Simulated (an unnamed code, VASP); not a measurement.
# Ta (Ta(100) film of 2 layers): VASP beside the unnamed code

One calculation is typed for both programs; each brings its own data sets. How far apart do they land? Of the first pair: The structure shown is the start of the unnamed-code relaxation below; VASP solves that cell, so the two are compared at the walk's first step.

Method: plane waves, with VASP 6.6.1 beside it; PBEsol, in the unnamed code.

## Step 1: The starting structure

The cell holds 2 atoms: 2 Ta. Cell: a = 3.310 Å, b = 3.310 Å, c = 27.110 Å, α = 90.0°, β = 90.0°, γ = 90.0°. It derives from Ta. Vacuum lies along c. The height across the vacuum is the one that the program set for its solve, not the one typed.

## Step 2: unnamed code: relaxation, PBEsol

The unnamed code runs on its PAW soft_1 files.

The two programs are compared at the cell with which this relaxation starts, whose forces are those of its first step.

File input.yaml:

```yaml
crystal:
  lattice:
    - [3.31, 0.0, 0.0]
    - [0.0, 3.31, 0.0]
    - [0.0, 0.0, 12.655]
  atoms:
    - { symbol: Ta, position: [0.0, 0.0, 0.43461083] }
    - { symbol: Ta, position: [0.5, 0.5, 0.56538917] }
  periodic: [true, true, false]
kpoints:
  mp_grid: { grid: [6, 6, 1] }
hamiltonian:
  xc: pbesol
  pseudopotentials: { kind: paw, paw: { folder: soft_1 }, xc_functional: pbe }
scf:
  occupations: { method: gaussian, width: 0.1 }
output:
  forces: true
  stress: true
  eigenvalues: true
relax:
  adjacent_minimum: "off"
  f_tol: 0.05
  max_steps: 80
  cell: { stress_2d_tol: 0.02 }
```

The run is started by

```sh
$ dft run input.yaml --threads 8 --pin off --max-ram 20480MiB --backend cpu --events-out ev --progress --plain --runs-dir out
```

Numbers of over 12 decimals in the logs are rounded to 6 here.

Output:

```text
Warning: crystal.periodic: the lattice vector that does not repeat stood 0.000° off the slab's normal, 12.655 Å along it as the deck builds it. The run solves the slab on a vector along the normal, 27.110 Å long, with every atom where it was (on the deck's vector they left 11.00 Å outside them, and the widest stretch free of ions among them is 1.65 Å). A fractional position that the run reports is one of the run's ce [...]
The last accepted step is kept in <dir> (removed where the run ends without a failure and the disk answers)
crystal.periodic: the lattice vector that does not repeat stood 0.000° off the slab's normal, 12.655 Å along it as the deck builds it. The run solves the slab on a vector along the normal, 27.110 Å long, with every atom where it was (on the deck's vector they left 11.00 Å outside them, and the widest stretch free of ions among them is 1.65 Å). A fractional position that the run reports is one of the run's cell, which [...]
Engine: dft, aarch64-unknown-linux-gnu
Pseudopotentials: kind: paw
Pseudopotential: Ta, paw, valence charge 13, recommended cutoff 420 eV (normal), soft_1/Ta.paw
Functional definition: PBEsol
  exchange = pbesol_x
  correlation = pbesol_c
Crystal: 2 atoms, lattice volume = 297.020 Å³
Basis set: ecut = 420 eV, 5883 PW (Γ), exchange–correlation on 48×48×384 points (8 copies of the dense FFT grid, shifted against one another)
Bands: 17, of which v1, the nominal top of the filled ones, is band 13 counted from 1 (12 counted from 0)
Symmetry: 16 space group operations
Space group: P4/nmm (ITA 129), of the structure as read, at distance tolerance 6.7e-5 Å
k-points: 10 of 36
Non-local potential: Ta, projectors of the file, l = 0: 3, l = 1: 2, l = 2: 2, l = 3: 1
PAW form: soft (Blöchl's): semilocal exchange-correlation on the pseudo side does not see the compensation charge
PAW frozen core: Ta, regenerated for the run's functional, and the local potential with it (the file was generated under x = pbe(κ = 0.804, μ = 0.219515), c = pbe(β = 0.066725))
PAW one-centre angular grid: Ta, 590 points (default); XC on 64 Gauss nodes
Initial density: superposition of atomic densities (neutral atoms: chi_scale 0, normalization atom)
Initial wavefunctions: pseudopotential atomic-orbital guess
Functional: x = pbesol(κ = 0.804, μ = 0.123457), c = pbesol(β = 0.046)
SCF iter   1: F=—  HF=-19612.310536 eV  |F-HF|=—  |Δ(HF+E_count)|=         —  Δρ=2.65e-2  dr2=8.05e0  ethr=3.10e-3  ⟨swp⟩=11.2  Hψ=1330  notcnv=0
preconditioner: auto → LDOS  [metal: Δε(μ)=0.071 eV  Ē_g=3.741 eV  σ=0.100 eV  W_gap=0.35  n_scr=14 (ndim 8)  ℏωp=6.8 eV  f_vac=0.749  D(μ)=4.34/eV (n_scr^D=14)  β→1.0]
SCF iter   2: F=—  HF=-19610.919625 eV  |F-HF|=—  |Δ(HF+E_count)|=    1.39e0  Δρ=1.86e-2  dr2=3.45e0  ethr=3.10e-3  ⟨swp⟩=4.8  Hψ=528  notcnv=0  defer=2
SCF iter   3: F=—  HF=-19610.387065 eV  |F-HF|=—  |Δ(HF+E_count)|=   5.33e-1  Δρ=3.43e-3  dr2=1.06e-1  ethr=3.10e-3  ⟨swp⟩=3.8  Hψ=446  notcnv=0  defer=2
SCF iter   4: F=—  HF=-19610.374453 eV  |F-HF|=—  |Δ(HF+E_count)|=   1.26e-2  Δρ=7.15e-4  dr2=1.55e-3  ethr=4.06e-4  ⟨swp⟩=2.9  Hψ=348  notcnv=0  defer=1
[...]
SCF iter   4: F=—  HF=-19612.097453 eV  |F-HF|=—  |Δ(HF+E_count)|=   1.03e-4  Δρ=1.68e-4  dr2=1.19e-4  ethr=5.01e-6  ⟨swp⟩=3.5  Hψ=305  notcnv=0
SCF iter   5: F=—  HF=-19612.097543 eV  |F-HF|=—  |Δ(HF+E_count)|=   9.03e-5  Δρ=3.84e-5  dr2=5.05e-6  ethr=4.57e-7  ⟨swp⟩=3.4  Hψ=339  notcnv=0
SCF iter   6: F=—  HF=-19612.097545 eV  |F-HF|=—  |Δ(HF+E_count)|=   2.06e-6  Δρ=8.78e-6  dr2=2.03e-7  ethr=7.69e-10  ⟨swp⟩=12.6  Hψ=1447  notcnv=0
SCF iter   7: F=-19612.097545 eV  HF=-19612.097545 eV  |F-HF|=7.54e-9  |Δ(HF+E_count)|=   3.27e-7  Δρ=1.11e-6  dr2=1.86e-9  ethr=7.69e-10  ⟨swp⟩=6.9  Hψ=716  notcnv=0
SCF 9 converged in 7 iterations: F = -19612.097545 eV  dr2 = 1.86e-9
relax step   9: F+E_penalty+E_count = -19612.09754530 eV  Δ(F+E_penalty+E_count) = -1.236e-2 eV  max|allowed force component| = 9.464e-2 eV/Å  Δτ_max = 0.0306 Å  P = +0.386 N/m  Ω = 190.616 Å³  energy of the carried Pulay correction = +2.403e-3 eV  fix = [c, alpha, beta]  reactions: c +0.000 N/m  (7 SCF iters, dr2 threshold 2.00e-7 eV, accepted)
[...]
relax step  10: F+E_penalty+E_count = -19612.09848554 eV  Δ(F+E_penalty+E_count) = -9.402e-4 eV  max|allowed force component| = 2.333e-2 eV/Å  Δτ_max = 0.0087 Å  P = -0.025 N/m  Ω = 191.453 Å³  energy of the carried Pulay correction = +2.380e-3 eV  fix = [c, alpha, beta]  reactions: c +0.000 N/m  (5 SCF iters, dr2 threshold 2.00e-7 eV, accepted)
[...]
relax step  11: F+E_penalty+E_count = -19612.09852731 eV  Δ(F+E_penalty+E_count) = -4.177e-5 eV  max|allowed force component| = 1.755e-4 eV/Å  Δτ_max = 0.0016 Å  P = +0.017 N/m  Ω = 191.338 Å³  energy of the carried Pulay correction = +2.383e-3 eV  fix = [c, alpha, beta]  reactions: c +0.000 N/m  (6 SCF iters, dr2 threshold 1.14e-9 eV, accepted)
[...]
relax step  12: F+E_penalty+E_count = -19612.09733955 eV  Δ(F+E_penalty+E_count) = +1.188e-3 eV  max|allowed force component| = 4.473e-4 eV/Å  Δτ_max = 0.0000 Å  P = +0.011 N/m  Ω = 191.338 Å³  fix = [c, alpha, beta]  reactions: c +0.000 N/m  stress off target by 1.14e-2 N/m on what of the cell is left free  SCF on the basis re-selected at this cell (its energy is not comparable with the rows above)  (7 SCF iters)
basis re-selected at this cell: Δ(F+E_penalty+E_count) = +1.188e-3 eV, ΔP = -0.006 N/m vs the last step (what re-selecting the basis moved, of the pressure what is left beyond the Pulay correction that the steps carried, after the strain that the cell walked since its last selection, with what the two solves' SCF thresholds leave and, on support functions, any second-order correction that the steps lacked; it is no measure of the basis error at this ecutwfc). The dense FFT grid was sized anew with the basis: this SCF ran on 18×18×192 points, the steps before it on 24×24×192, so part of this shift can come from that change (see relax.cell in the input reference). [rest of the remark cut]
SCF converged after 7 iterations
Free energy (F): -19612.097340 eV
Harris-Foulkes:  -19612.097340 eV  (|F-HF|=1.82e-11)
Internal energy: -19612.086226 eV  (E = F + TS)
E sigma→0 (E₀):  -19612.091783 eV
Entropy (-TS):   -0.011114 eV (-5.557 meV/atom)
Fermi energy:    -4.627786 eV
--- Per-component energies (eV) ---
  E_band       = -823.091686
  E_kinetic    = 789.212457
  E_local      = -47345.103938  (includes V_loc(G=0)·N_el)
  E_nonlocal   = -16.912803
  E_hartree    = 23212.405970
  E_xc         = -636.517636
  E_vxc        = -465.471545  (∫ρ·V_xc dr)
  E_paw        = -16362.476516  (= ΣΔE_a)
  E_vpaw       = -209.627950  (= ΣTr[D̂ρ^β])
  E_aug_tail   = 0.000194  (compensation charges beyond the density's cutoff)
  E_ewald      = 20746.878620
  E_core_change = 0.427426  (= ΣΔE_core)
  E_smearing   = -0.011114  (= −TS)
  E_closure    = -0.000000  (closes the sum)
  Σ components = -19612.097340   (vs F -19612.097340, Δ=0.00e0)
--- Forces (eV/Å), atoms counted from 1 ---
  atom   1  Ta     0.00000000     0.00000000    -0.00044734
  atom   2  Ta     0.00000000     0.00000000     0.00044734
  max |Σ_I F_I| component: 3.43e-25 eV/Å
--- 2D stress c σ (N/m, compression-positive) ---
        0.011407       0.000000       0.000000
        0.000000       0.011407       0.000000
        0.000000       0.000000       0.000000
  P = ½ c Tr σ = 0.0114 N/m
--- Band table (eV; the first three rows and the last of 10) ---
  k-point 0: bands = [... 9 lower, -10.0163, -7.9877, -6.8815, -5.6662, -5.0474, -4.1170, -1.8266, -1.8266]
  k-point 1: bands = [... 9 lower, -9.1715, -7.0643, -6.1456, -5.8229, -4.9074, -4.3938, -2.5381, -1.6324]
  k-point 2: bands = [... 9 lower, -8.2578, -6.5829, -6.0729, -5.0761, -4.4595, -2.3104, -2.0452, -1.8132]
  k-point 9: bands = [... 9 lower, -9.1063, -7.1282, -7.1282, -3.2249, -3.2249, -1.6029, -1.6029, 2.1577]
--- Relaxed structure (11 steps of the walk, 11 accepted, 1 SCFs on fresh bases) ---
  F+E_penalty+E_count = -19612.09733955 eV   max|allowed force component| = 4.473e-4 eV/Å   (the final SCF, on the basis selected at the relaxed cell)
  cell:  # Å, volume = 191.3382 Å³
    - [2.656661, 0, 0.0]
    - [0, 2.656661, 0.0]
    - [0.0, 0.0, 27.1099997854]
  atoms:
    - { symbol: Ta, position: [0.0, 0.0, 0.190558] }
    - { symbol: Ta, position: [0.5, 0.5, 0.276244] }
```

It took 7.7 s on 8 threads of Arm Neoverse V2, shared host; peak memory 0.62 GiB.

## Step 3: VASP: single point, PBEsol, start cell, pair 1

The same cell, functional, mesh and smearing now go to VASP, with its own data sets.

Lines of VASP's logs that name or quote its potential files are left out.

File INCAR:

```
SYSTEM = Ta
PREC = Accurate
ENCUT = 400
EDIFF = 1E-06
NELM = 120
ISMEAR = 0
SIGMA = 0.1
LREAL = .FALSE.
ALGO = Normal
GGA = PS
NBANDS = 17
LASPH = .TRUE.
LORBIT = 11
LWAVE = .FALSE.
LCHARG = .FALSE.
ISIF = 2
LDIPOL = .TRUE.
IDIPOL = 3
DIPOL = 0.5 0.5 0.233
LVHAR = .TRUE.
GGA_COMPAT = .FALSE.
NELMDL = -8
KPAR = 2
```

File POSCAR:

```
Ta
1.0
    3.3100000000      0.0000000000      0.0000000000
    0.0000000000      3.3100000000      0.0000000000
    0.0000000000      0.0000000000     27.1100000000
Ta
2
Direct
    0.0000000000      0.0000000000      0.2028771671
    0.5000000000      0.5000000000      0.2639247510
```

File KPOINTS:

```
Automatic mesh
0
Gamma
6 6 1
0 0 0
```

The projector-augmented-wave data sets are Ta_pv (PBE family, release 64).

The run is started by

```sh
$ mpirun -np 2 vasp_std
```

Output:

```text
[banner, memory and clock lines left out]
running    2 mpi-ranks, on    1 nodes
 distrk:  each k-point on    1 cores,    2 groups
 distr:  one band on    1 cores,    1 groups

 POSCAR found type information on POSCAR Ta
 POSCAR found :  1 types and       2 ions
|                                                                             |
|               ----> ADVICE to this user running VASP <----                  |
|                                                                             |
|     You enforced a specific xc type in the INCAR file but a different       |
|     [... a line on the potential file left out ...]
|     I HOPE YOU KNOW WHAT YOU ARE DOING!                                     |
|                                                                             |

 LDA part: xc-table for (Slater+PW92), standard interpolation
 POSCAR, INCAR and KPOINTS ok, starting setup
 FFT: planning ... GRIDC
 FFT: planning ... GRID_SOFT
 FFT: planning ... GRID
 WAVECAR not read
 entering main loop
       N       E                     dE             d eps       ncg     rms          rms(c)
DAV:   1     0.788739873554E+02    0.78874E+02   -0.10446E+04   484   0.767E+02
DAV:   2    -0.165928270779E+02   -0.95467E+02   -0.94526E+02   486   0.183E+02
DAV:   3    -0.227688028733E+02   -0.61760E+01   -0.60236E+01   469   0.374E+01
DAV:   4    -0.228918208990E+02   -0.12302E+00   -0.12163E+00   495   0.497E+00
DAV:   5    -0.228950063075E+02   -0.31854E-02   -0.31826E-02   534   0.691E-01
DAV:   6    -0.228950405716E+02   -0.34264E-04   -0.34247E-04   519   0.603E-02
DAV:   7    -0.228950421198E+02   -0.15482E-05   -0.15473E-05   536   0.940E-03
DAV:   8    -0.228950421509E+02   -0.31086E-07   -0.31405E-07   407   0.129E-03    0.130E+01
DAV:   9    -0.209955260974E+02    0.18995E+01   -0.43028E+00   382   0.125E+01    0.538E+00
DAV:  10    -0.206862277112E+02    0.30930E+00   -0.13138E+00   382   0.723E+00    0.745E-01
DAV:  11    -0.206799932671E+02    0.62344E-02   -0.63876E-02   434   0.183E+00    0.305E-01
DAV:  12    -0.206781468444E+02    0.18464E-02   -0.11102E-02   406   0.555E-01    0.120E-01
DAV:  13    -0.206786393230E+02   -0.49248E-03   -0.74646E-04   407   0.148E-01    0.544E-02
DAV:  14    -0.206789181392E+02   -0.27882E-03   -0.33220E-04   372   0.816E-02    0.208E-02
DAV:  15    -0.206791340251E+02   -0.21589E-03   -0.12651E-04   459   0.369E-02    0.122E-02
DAV:  16    -0.206793061591E+02   -0.17213E-03   -0.12257E-04   420   0.382E-02    0.896E-03
DAV:  17    -0.206794063449E+02   -0.10019E-03   -0.17500E-05   445   0.154E-02    0.317E-03
DAV:  18    -0.206794192853E+02   -0.12940E-04   -0.22755E-06   345   0.529E-03    0.251E-03
DAV:  19    -0.206794868028E+02   -0.67518E-04   -0.86903E-06   320   0.693E-03    0.107E-03
DAV:  20    -0.206795004948E+02   -0.13692E-04   -0.33227E-07   299   0.211E-03    0.805E-04
DAV:  21    -0.206795191331E+02   -0.18638E-04   -0.11109E-06   284   0.221E-03    0.475E-04
DAV:  22    -0.206795244856E+02   -0.53525E-05   -0.18094E-07   250   0.126E-03    0.305E-04
DAV:  23    -0.206795267062E+02   -0.22206E-05   -0.69253E-08   225   0.617E-04    0.114E-04
DAV:  24    -0.206795272041E+02   -0.49793E-06   -0.12706E-08   185   0.454E-04
   1 F= -.20679527E+02 E0= -.20676817E+02  d E =-.541958E-02
```

Hardware: 2 MPI ranks of Intel Xeon Platinum 8488C (Sapphire Rapids), shared host.

From OUTCAR (step 3):

```text
ion  position               nearest neighbor table
   1  0.000  0.000  0.203-   2 2.87   2 2.87   2 2.87   2 2.87
   2  0.500  0.500  0.264-   1 2.87   1 2.87   1 2.87   1 2.87

  LATTYP: Found a simple tetragonal cell.
 ALAT       =     3.3100000000
 C/A-ratio  =     8.1903323263

 Subroutine GETGRP returns: Found 16 space group operations
 (whereof  8 operations were pure point group operations)

The static configuration has the point symmetry C_4v.
 The point group associated with its full space group is D_4h.

 Found     10 irreducible k-points:

   k-points           NKPTS =     10   k-points in BZ     NKDIM =     10   number of bands    NBANDS=     17

   dimension x,y,z NGX =    24 NGY =   24 NGZ =  180
   dimension x,y,z NGXF=    48 NGYF=   48 NGZF=  360

   ENCUT  =  400.0 eV  29.40 Ry    5.42 a.u.   5.40  5.40 44.21*2*pi/ulx,y,z

   NELECT =      22.0000    total number of electrons

 k-points in reciprocal lattice and weights: Automatic mesh
   0.00000000  0.00000000  0.00000000       0.028
   0.16666667  0.00000000  0.00000000       0.111
   0.33333333  0.00000000  0.00000000       0.111
   0.50000000  0.00000000  0.00000000       0.056
   0.16666667  0.16666667  0.00000000       0.111
   0.33333333  0.16666667  0.00000000       0.222
   0.50000000  0.16666667  0.00000000       0.111
   0.33333333  0.33333333  0.00000000       0.111
   0.50000000  0.33333333  0.00000000       0.111
   0.50000000  0.50000000  0.00000000       0.028

 dipolmoment           0.000000      0.000000      0.000005 electrons x Angstroem

 average (electrostatic) potential at core
       1 -45.7842       2 -45.7842

 E-fermi :  -2.7599

 k-point     1 :       0.0000    0.0000    0.0000
  band No.  band energies     occupation
    ...
      6     -37.2853      2.00000
      7      -9.1304      2.00000
      8      -6.1446      2.00000
      9      -5.8072      2.00000
     10      -3.4575      2.00000
     11      -2.3916      0.00000
     12      -2.3868      0.00000
     13      -2.3868      0.00000
     14      -2.2696      0.00000
     15      -1.5234      0.00000
    ...

 k-point     2 :       0.1667    0.0000    0.0000
  band No.  band energies     occupation
    ...
      7      -8.6129      2.00000
      8      -6.0321      2.00000
      9      -5.3302      2.00000
     10      -3.4366      2.00000
     11      -2.8680      1.87387
     12      -2.5396      0.00184
     13      -2.2221      0.00000
     14      -2.0160      0.00000
     15      -1.9241      0.00000
     16      -0.1580      0.00000
    ...

 k-point     3 :       0.3333    0.0000    0.0000
  band No.  band energies     occupation
    ...
      9      -4.0360      2.00000
     10      -3.6568      2.00000
     11      -3.0057      1.99949
     12      -2.9597      1.99528
     13      -2.9221      1.97824
     14      -1.2320      0.00000
     15      -0.9087      0.00000
     16      -0.8481      0.00000
     17       0.8575      0.00000

  Total       -8.4367530     -8.4367530     -4.0122918      0.0000000      0.0000000      0.0000000
  in kB      -45.5093269    -45.5093269    -21.6430066      0.0000000      0.0000000      0.0000000
  external PRESSURE =     -37.5538868 kB  Pullay stress =       0.0000000 kB

  energy-cutoff  :      400.00
  volume of cell :      297.02
      direct lattice vectors                 reciprocal lattice vectors
     3.310000000  0.000000000  0.000000000     0.302114804  0.000000000  0.000000000
     0.000000000  3.310000000  0.000000000     0.000000000  0.302114804  0.000000000
     0.000000000  0.000000000 27.110000000     0.000000000  0.000000000  0.036886758

 POSITION                                       TOTAL-FORCE (eV/Angst)
 -----------------------------------------------------------------------------------
      0.00000      0.00000      5.50000         0.000000      0.000000      2.412071
      1.65500      1.65500      7.15500         0.000000     -0.000000     -2.412071
 -----------------------------------------------------------------------------------
    total drift:                                0.000000      0.000000      0.000056

  FREE ENERGIE OF THE ION-ELECTRON SYSTEM (eV)
  ---------------------------------------------------
  free  energy   TOTEN  =       -20.6795272041 eV

  energy  without entropy=      -20.6741076246  energy(sigma->0) =      -20.67681741

 vacuum level on the upper side and lower side of the slab         1.388         1.388

 total charge
# of ion       s       p       d       tot
------------------------------------------
    1        0.383   6.057   2.236   8.677
    2        0.383   6.057   2.236   8.677
--------------------------------------------------
tot          0.767  12.115   4.472  17.354

[... 3 further parts left out ...]
```

The run ends at a pressure of -3.76 GPa, with forces up to 2.4 eV/Å.

## Step 4: Comparison

Known differences besides the potentials themselves: the unnamed code cuts the interaction across the vacuum, VASP repeats the sheet with a dipole correction (LDIPOL); the data sets hold 26 valence electrons in the unnamed code (on its PAW soft_1 files) and 22 in VASP; the cutoff is 420 eV in the unnamed code and 400 eV in VASP; the unnamed code makes its cores anew for this functional, VASP keeps those of its PBE data sets. Total energies have different zeros and are not compared.

Forces (eV/Å; atoms numbered as in POSCAR):

```
atom       unnamed x, y, z          VASP x, y, z
 Ta1   0.000, 0.000, 2.409   0.000, 0.000, 2.412
 Ta2  0.000, 0.000, -2.409  0.000, 0.000, -2.412
```

The forces differ by 1.6 meV/Å r.m.s., which is 0.1 % of the r.m.s. force of 1.393 eV/Å (both taken over all components). Where the cell holds vacuum, a pressure given here is an average over it and none of the material.

## Step 5: unnamed code: relaxation, PBEsol

This run makes the geometry at which the two programs are then compared.

The structure compared here is the end of the unnamed-code relaxation.

This is the run of step 2 again, met here at its other cell.

[end of part 1 of 2]

[Lines on the potential files, build, host, timing and source positions are cut from VASP's logs without a mark.]

[Logs are printed without paths, hosts, clocks, repeated set-up lines and the standing remarks that a program may print on its own settings, such as how far it seeks lower states.]

[Hosts, paths, dates, database ids (printed as entryN), source tags and the programs' standing remarks are cut or masked in the printed files.]

[VASP runs that did not converge can be left out without a line of their own.]
